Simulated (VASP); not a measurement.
Output of a VASP run:

OUTCAR:
```
 ion  position               nearest neighbor table
   1  0.000  0.000  0.500-   4 1.92   4 1.92   2 2.72   2 2.72   3 2.72   3 2.72   3 2.72   3 2.72
                             2 2.72   2 2.72
   2  0.500  0.000  0.000-   4 1.92   4 1.92   1 2.72   1 2.72   3 2.72   1 2.72   3 2.72   3 2.72
                             1 2.72   3 2.72
   3  0.000  0.500  0.000-   4 1.92   4 1.92   1 2.72   1 2.72   1 2.72   2 2.72   2 2.72   1 2.72
                             2 2.72   2 2.72
   4  0.000  0.000  0.000-   1 1.92   2 1.92   3 1.92   1 1.92   3 1.92   2 1.92
  LATTYP: Found a simple cubic cell.
 ALAT       =     3.8406215697
 Subroutine PRICEL returns:
 Original cell was already a primitive cell.
 Subroutine GETGRP returns: Found 48 space group operations
The static configuration has the point symmetry O_h .
The dynamic configuration has the point symmetry O_h .
 Subroutine INISYM returns: Found 48 space group operations
 Subroutine IBZKPT returns following result:
 Found     10 irreducible k-points:

 Following reciprocal coordinates:
            Coordinates               Weight
  0.000000  0.000000  0.000000      1.000000
  0.200000  0.000000  0.000000      6.000000
  0.400000  0.000000  0.000000      6.000000
  0.200000  0.200000  0.000000     12.000000
  0.400000  0.200000  0.000000     24.000000
  0.400000  0.400000  0.000000     12.000000
  0.200000  0.200000  0.200000      8.000000
  0.400000  0.200000  0.200000     24.000000
  0.400000  0.400000  0.200000     24.000000
  0.400000  0.400000  0.400000      8.000000
   k-points           NKPTS =     10   k-points in BZ     NKDIM =     10   number of bands    NBANDS=     23
   number of dos      NEDOS =    301   number of ions     NIONS =      4
   total plane-waves  NPLWV =  21952
   dimension x,y,z NGX =    28 NGY =   28 NGZ =   28
   dimension x,y,z NGXF=    56 NGYF=   56 NGZF=   56
   ions per type =               3   1
   PREC   = accura    normal or accurate (medium, high low for compatibility)
   ISTART =      0    job   : 0-new  1-cont  2-samecut
   ICHARG =      2    charge: 1-file 2-atom 10-const
   ISPIN  =      1    spin polarized calculation?
   LNONCOLLINEAR =      F non collinear calculations
   LSORBIT =      F    spin-orbit coupling
   INIWAV =      1    electr: 0-lowe 1-rand  2-diag
   ENCUT  =  500.0 eV  36.75 Ry    6.06 a.u.   7.00  7.00  7.00*2*pi/ulx,y,z
   NELM   =    100;   NELMIN=  2; NELMDL= -5     # of ELM steps
   EDIFF  = 0.1E-05   stopping-criterion for ELM
   LREAL  =      F    real-space projection
   NLSPLINE    = F    spline interpolate recip. space projectors
   LMAXMIX     =    4 max onsite mixed and CHGCAR
   VOSKOWN=      0    Vosko Wilk Nusair interpolation
   EDIFFG = -.2E-01   stopping-criterion for IOM
   NSW    =     60    number of steps for IOM
   NBLOCK =      1;   KBLOCK =     60    inner block; outer block
   IBRION =      2    ionic relax: 0-MD 1-quasi-New 2-CG
   NFREE  =      1    steps in history (QN), initial steepest desc. (CG)
   ISIF   =      3    stress and relaxation
   ISYM   =      2    0-nonsym 1-usesym 2-fastsym
   TEIN   =    0.0    initial temperature
   TEBEG  =    0.0;   TEEND  =   0.0 temperature during run
   SMASS  =  -3.00    Nose mass-parameter (am)
   PSTRESS=    0.0 pullay stress
   NELECT =      38.0000    total number of electrons
   EFERMI =   0.00;   METHOD = LEGACY
   ISMEAR =     0;   SIGMA  =   0.05  broadening in eV -4-tet -1-fermi 0-gaus
   IALGO  =     38    algorithm
   LDIAG  =      T    sub-space diagonalisation (order eigenvalues)
   IMIX   =      4    mixing-type and parameters
     AMIX     =   0.40;   BMIX     =  1.00
     AMIX_MAG =   1.60;   BMIX_MAG =  1.00
     AMIN     =   0.10
   GGA     = PE    functional components
   VOSKOWN =     0    Vosko Wilk Nusair interpolation
   LHFCALC =     F    Hartree Fock is set to
   LHFONE  =     F    Hartree Fock one center treatment
   AEXX    =    0.0000 exact exchange contribution
   IVDW    =     0    specifies the selected vdW correction
   LEPSILON=     F    determine dielectric tensor
   LRPA    =     F    only Hartree local field effects (RPA)
  energy-cutoff  :      500.00
...
```

OSZICAR:
```
       N       E                     dE             d eps       ncg     rms          rms(c)
DAV:   1     0.286144468428E+03    0.28614E+03   -0.17550E+04   468   0.254E+03
DAV:   2     0.115125794747E+02   -0.27463E+03   -0.26738E+03   460   0.404E+02
DAV:   3    -0.218188141270E+02   -0.33331E+02   -0.32292E+02   675   0.169E+02
DAV:   4    -0.229457184389E+02   -0.11269E+01   -0.11251E+01   661   0.344E+01
DAV:   5    -0.229549893914E+02   -0.92710E-02   -0.92703E-02   713   0.307E+00    0.155E+01
DAV:   6    -0.207147478986E+02    0.22402E+01   -0.50520E+01   616   0.153E+02    0.101E+01
DAV:   7    -0.183922386682E+02    0.23225E+01   -0.10979E+01   530   0.848E+01    0.271E+00
DAV:   8    -0.184316580876E+02   -0.39419E-01   -0.95095E-01   631   0.746E+00    0.146E+00
DAV:   9    -0.184057169191E+02    0.25941E-01   -0.51274E-02   655   0.323E+00    0.363E-01
DAV:  10    -0.184042581539E+02    0.14588E-02   -0.16293E-02   614   0.225E+00    0.157E-01
DAV:  11    -0.184039960857E+02    0.26207E-03   -0.36402E-03   723   0.917E-01    0.650E-02
DAV:  12    -0.184038859364E+02    0.11015E-03   -0.82542E-04   763   0.300E-01    0.231E-02
DAV:  13    -0.184038851976E+02    0.73883E-06   -0.64856E-05   643   0.111E-01    0.770E-03
DAV:  14    -0.184038856420E+02   -0.44438E-06   -0.58915E-06   535   0.209E-02
   1 F= -.18403886E+02 E0= -.18403886E+02  d E =-.184039E+02
       N       E                     dE             d eps       ncg     rms          rms(c)
DAV:   1    -0.185059043179E+02   -0.10202E+00   -0.15534E+00   474   0.260E+01    0.261E+00
DAV:   2    -0.184523743633E+02    0.53530E-01   -0.11304E+00   510   0.239E+01    0.127E+00
DAV:   3    -0.184072838281E+02    0.45091E-01   -0.22338E-01   488   0.116E+01    0.378E-01
DAV:   4    -0.184057861397E+02    0.14977E-02   -0.58124E-03   648   0.701E-01    0.212E-01
DAV:   5    -0.184053704826E+02    0.41566E-03   -0.37267E-03   769   0.122E+00    0.115E-01
DAV:   6    -0.184049937815E+02    0.37670E-03   -0.13876E-03   730   0.597E-01    0.152E-02
DAV:   7    -0.184050005595E+02   -0.67780E-05   -0.11861E-04   581   0.828E-02    0.737E-03
DAV:   8    -0.184050001400E+02    0.41952E-06   -0.81701E-06   626   0.310E-02
   2 F= -.18405000E+02 E0= -.18405000E+02  d E =-.111450E-02
       N       E                     dE             d eps       ncg     rms          rms(c)
DAV:   1    -0.184122918021E+02   -0.72912E-02   -0.11096E-01   481   0.705E+00    0.682E-01
DAV:   2    -0.184082362612E+02    0.40555E-02   -0.75592E-02   502   0.621E+00    0.318E-01
DAV:   3    -0.184054011538E+02    0.28351E-02   -0.14807E-02   495   0.295E+00    0.107E-01
DAV:   4    -0.184052672722E+02    0.13388E-03   -0.31772E-04   693   0.220E-01    0.542E-02
DAV:   5    -0.184052309491E+02    0.36323E-04   -0.18968E-04   801   0.265E-01    0.253E-02
DAV:   6    -0.184052126550E+02    0.18294E-04   -0.73324E-05   752   0.115E-01    0.311E-03
DAV:   7    -0.184052133191E+02   -0.66403E-06   -0.56326E-06   440   0.165E-02
   3 F= -.18405213E+02 E0= -.18405213E+02  d E =-.132768E-02
```

**OUTCAR**
```
------------------------ aborting loop because EDIFF is reached ----------------------------------------
  FORCE on cell =-STRESS in cart. coord.  units (eV):
  Direction    XX          YY          ZZ          XY          YZ          ZX
  --------------------------------------------------------------------------------------
  Total        0.0099922      0.0099922      0.0099922     -0.0000000     -0.0000000     -0.0000000
  in kB        0.2849514      0.2849514      0.2849514     -0.0000000     -0.0000000     -0.0000000
  external PRESSURE =       0.2849514 kB  Pullay stress =       0.0000000 kB
  volume of cell :       56.18
      direct lattice vectors                 reciprocal lattice vectors
     3.830013659  0.000000000 -0.000000000     0.261095675 -0.000000000 -0.000000000
     0.000000000  3.830013659  0.000000000    -0.000000000  0.261095675 -0.000000000
     0.000000000  0.000000000  3.830013659     0.000000000 -0.000000000  0.261095675
  FREE ENERGIE OF THE ION-ELECTRON SYSTEM (eV)
  ---------------------------------------------------
  free  energy   TOTEN  =       -18.4052133191 eV

  energy  without entropy=      -18.4052133191  energy(sigma->0) =      -18.40521332

 reached required accuracy - stopping structural energy minimisation
```
(Selected blocks of OUTCAR.)

POSCAR:
```
Cu3N
1
    3.8406215697    -0.0000000000    -0.0000000000
   -0.0000000000     3.8406215697    -0.0000000000
    0.0000000000     0.0000000000     3.8406215697
Cu N
3 1
Direct
  0.0000000000   0.0000000000   0.5000000000
  0.5000000000   0.0000000000   0.0000000000
  0.0000000000   0.5000000000   0.0000000000
  0.0000000000   0.0000000000   0.0000000000
```

Problem. Reconstruct the remaining input files.

Solution. One answer among several that fit: the input of the run itself, PBE GGA, plane waves, VASP's PBE PAW potentials (set 64).

INCAR:
```
! general
SYSTEM   =  Cu3N
PREC     =  Accurate
ENCUT    =  500   ! plane-wave cut-off (eV)
LREAL    =  .FALSE.
LASPH    =  .TRUE.

! electronic loop
EDIFF    =  1E-6   ! SCF stop (eV)
NELM     =  100
ALGO     =  Normal
LMAXMIX  =  4   ! l cut-off of mixed one-centre charges

! smearing
ISMEAR   =  0   ! Gaussian
SIGMA    =  0.05   ! width (eV)

! functional
GGA      =  PE   ! PBE

! ions
IBRION   =  2   ! conjugate gradients
NSW      =  60   ! most ionic steps
ISIF     =  3
EDIFFG   =  -0.02   ! ionic stop

! output
LWAVE    =  .FALSE.
LCHARG   =  .FALSE.
```

### KPOINTS
```
Regular mesh
0
gamma
5 5 5
```

POTCAR, in this order: Cu N (PBE.64 set). Program: vasp_std.

The structure comes from a computed database's Cu3N entry (Pm-3m); how it stands against other phases isn't given here. This run relaxes it. Symmetry was kept, so distortions that lower it aren't found. The start is the result of an earlier pass.
